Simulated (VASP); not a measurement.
All values below come from PBE GGA, VASP's PBE PAW potentials (set 64) (plane waves; VASP).

VASP ran on this input.

File POSCAR:
```
Cu3Au
1
    3.7938750000     0.0000000000     0.0000000000
    0.0000000000     3.7938750000     0.0000000000
    0.0000000000     0.0000000000     3.7938750000
Cu Au
3 1
Direct
  0.0000000000   0.5000000000   0.5000000000
  0.5000000000   0.0000000000   0.5000000000
  0.5000000000   0.5000000000   0.0000000000
  0.0000000000   0.0000000000   0.0000000000
```

INCAR:
```
ALGO = Normal
EDIFF = 1E-6
ENCUT = 300
GGA = PE
ISIF = 2
ISMEAR = 0
LASPH = .True.
LCHARG = .False.
LMAXMIX = 6
LREAL = .False.
LWAVE = .False.
NELM = 100
PREC = Accurate
SIGMA = 0.05
SYSTEM = Cu3Au
```

File KPOINTS:
```
Automatic mesh
0
Gamma
6 6 6
0 0 0
```

POTCAR, in this order: Cu Au (PBE.64 set). Program: vasp_std.

Output of the run:

**OUTCAR**
```
 ion  position               nearest neighbor table
   1  0.000  0.500  0.500-   2 2.68   3 2.68   4 2.68   3 2.68   4 2.68   2 2.68   4 2.68   4 2.68
                             2 2.68   3 2.68   3 2.68   2 2.68
   2  0.500  0.000  0.500-   1 2.68   3 2.68   4 2.68   3 2.68   4 2.68   1 2.68   3 2.68   3 2.68
                             1 2.68   4 2.68   4 2.68   1 2.68
   3  0.500  0.500  0.000-   1 2.68   2 2.68   4 2.68   1 2.68   2 2.68   2 2.68   4 2.68   2 2.68
                             1 2.68   4 2.68   1 2.68   4 2.68
   4  0.000  0.000  0.000-   1 2.68   2 2.68   3 2.68   1 2.68   2 2.68   1 2.68   3 2.68   1 2.68
                             2 2.68   3 2.68   2 2.68   3 2.68
  LATTYP: Found a simple cubic cell.
 ALAT       =     3.7938750000
 Subroutine PRICEL returns:
 Original cell was already a primitive cell.
 Subroutine GETGRP returns: Found 48 space group operations
The static configuration has the point symmetry O_h .
The dynamic configuration has the point symmetry O_h .
 Subroutine INISYM returns: Found 48 space group operations
 Subroutine IBZKPT returns following result:
 Found     20 irreducible k-points:

 Following reciprocal coordinates:
            Coordinates               Weight
  0.000000  0.000000  0.000000      1.000000
  0.166667  0.000000  0.000000      6.000000
  0.333333  0.000000  0.000000      6.000000
  0.500000  0.000000  0.000000      3.000000
  0.166667  0.166667  0.000000     12.000000
  0.333333  0.166667  0.000000     24.000000
  0.500000  0.166667  0.000000     12.000000
  0.333333  0.333333  0.000000     12.000000
  0.500000  0.333333  0.000000     12.000000
  0.500000  0.500000  0.000000      3.000000
  0.166667  0.166667  0.166667      8.000000
  0.333333  0.166667  0.166667     24.000000
  0.500000  0.166667  0.166667     12.000000
  0.333333  0.333333  0.166667     24.000000
  0.500000  0.333333  0.166667     24.000000
  0.500000  0.500000  0.166667      6.000000
  0.333333  0.333333  0.333333      8.000000
  0.500000  0.333333  0.333333     12.000000
  0.500000  0.500000  0.333333      6.000000
  0.500000  0.500000  0.500000      1.000000
   k-points           NKPTS =     20   k-points in BZ     NKDIM =     20   number of bands    NBANDS=     26
   number of dos      NEDOS =    301   number of ions     NIONS =      4
   total plane-waves  NPLWV =  13824
   dimension x,y,z NGX =    24 NGY =   24 NGZ =   24
   dimension x,y,z NGXF=    48 NGYF=   48 NGZF=   48
   ions per type =               3   1
   PREC   = accura    normal or accurate (medium, high low for compatibility)
   ISTART =      0    job   : 0-new  1-cont  2-samecut
   ICHARG =      2    charge: 1-file 2-atom 10-const
   ISPIN  =      1    spin polarized calculation?
   LNONCOLLINEAR =      F non collinear calculations
   LSORBIT =      F    spin-orbit coupling
   INIWAV =      1    electr: 0-lowe 1-rand  2-diag
   ENCUT  =  300.0 eV  22.05 Ry    4.70 a.u.   5.36  5.36  5.36*2*pi/ulx,y,z
   NELM   =    100;   NELMIN=  2; NELMDL= -5     # of ELM steps
   EDIFF  = 0.1E-05   stopping-criterion for ELM
   LREAL  =      F    real-space projection
   NLSPLINE    = F    spline interpolate recip. space projectors
   LMAXMIX     =    6 max onsite mixed and CHGCAR
   VOSKOWN=      0    Vosko Wilk Nusair interpolation
   EDIFFG = 0.1E-04   stopping-criterion for IOM
   NSW    =      0    number of steps for IOM
   NBLOCK =      1;   KBLOCK =      1    inner block; outer block
   IBRION =     -1    ionic relax: 0-MD 1-quasi-New 2-CG
   NFREE  =      0    steps in history (QN), initial steepest desc. (CG)
   ISIF   =      2    stress and relaxation
   ISYM   =      2    0-nonsym 1-usesym 2-fastsym
   TEIN   =    0.0    initial temperature
   TEBEG  =    0.0;   TEEND  =   0.0 temperature during run
   SMASS  =  -3.00    Nose mass-parameter (am)
   PSTRESS=    0.0 pullay stress
   NELECT =      44.0000    total number of electrons
   EFERMI =   0.00;   METHOD = LEGACY
...
```

OSZICAR:
```
       N       E                     dE             d eps       ncg     rms          rms(c)
DAV:   1     0.297886408303E+03    0.29789E+03   -0.14211E+04  1064   0.173E+03
DAV:   2     0.863275461907E+01   -0.28925E+03   -0.28041E+03  1044   0.369E+02
DAV:   3    -0.164430171951E+02   -0.25076E+02   -0.24153E+02  1304   0.141E+02
DAV:   4    -0.171646305655E+02   -0.72161E+00   -0.71864E+00  1356   0.256E+01
DAV:   5    -0.171748410396E+02   -0.10210E-01   -0.10208E-01  1400   0.258E+00    0.149E+01
DAV:   6    -0.157598190091E+02    0.14150E+01   -0.26857E+01  1196   0.108E+02    0.739E+00
DAV:   7    -0.146142725674E+02    0.11455E+01   -0.68144E+00  1284   0.803E+01    0.457E+00
DAV:   8    -0.146115781820E+02    0.26944E-02   -0.45283E-01  1400   0.732E+00    0.303E+00
DAV:   9    -0.146128256063E+02   -0.12474E-02   -0.27373E-01  1594   0.118E+01    0.177E+00
DAV:  10    -0.145861092522E+02    0.26716E-01   -0.12547E-01  1682   0.898E+00    0.137E-01
DAV:  11    -0.145869844207E+02   -0.87517E-03   -0.12363E-02  1344   0.120E+00    0.203E-01
DAV:  12    -0.145868203639E+02    0.16406E-03   -0.36270E-04  1380   0.215E-01    0.819E-02
DAV:  13    -0.145867794819E+02    0.40882E-04   -0.20489E-04  1458   0.144E-01    0.106E-02
DAV:  14    -0.145867801813E+02   -0.69939E-06   -0.18108E-05  1138   0.438E-02    0.615E-03
DAV:  15    -0.145867802680E+02   -0.86722E-07   -0.24831E-07   580   0.838E-03
   1 F= -.14586780E+02 E0= -.14585952E+02  d E =-.165617E-02
```

OUTCAR:
```
------------------------ aborting loop because EDIFF is reached ----------------------------------------
  FORCE on cell =-STRESS in cart. coord.  units (eV):
  Direction    XX          YY          ZZ          XY          YZ          ZX
  --------------------------------------------------------------------------------------
  Total       -1.1148437     -1.1148437     -1.1148437      0.0000000      0.0000000      0.0000000
  in kB      -32.7096224    -32.7096224    -32.7096224      0.0000000      0.0000000      0.0000000
  external PRESSURE =     -32.7096224 kB  Pullay stress =       0.0000000 kB
  volume of cell :       54.61
      direct lattice vectors                 reciprocal lattice vectors
     3.793875000  0.000000000  0.000000000     0.263582749  0.000000000  0.000000000
     0.000000000  3.793875000  0.000000000     0.000000000  0.263582749  0.000000000
     0.000000000  0.000000000  3.793875000     0.000000000  0.000000000  0.263582749
  FREE ENERGIE OF THE ION-ELECTRON SYSTEM (eV)
  ---------------------------------------------------
  free  energy   TOTEN  =       -14.5867802680 eV

  energy  without entropy=      -14.5851240980  energy(sigma->0) =      -14.58595218
```
(Selected blocks of OUTCAR.)

At this cut-off the stress carries a Pulay error, which pulls relaxed volumes low.

The structure is a typed Cu3Au crystal (Pm-3m). The cell was not relaxed at this level. The run is one of a series of settings (KPOINTS 6×6×6 Γ-centred mesh against the base run), some of them coarse on purpose.
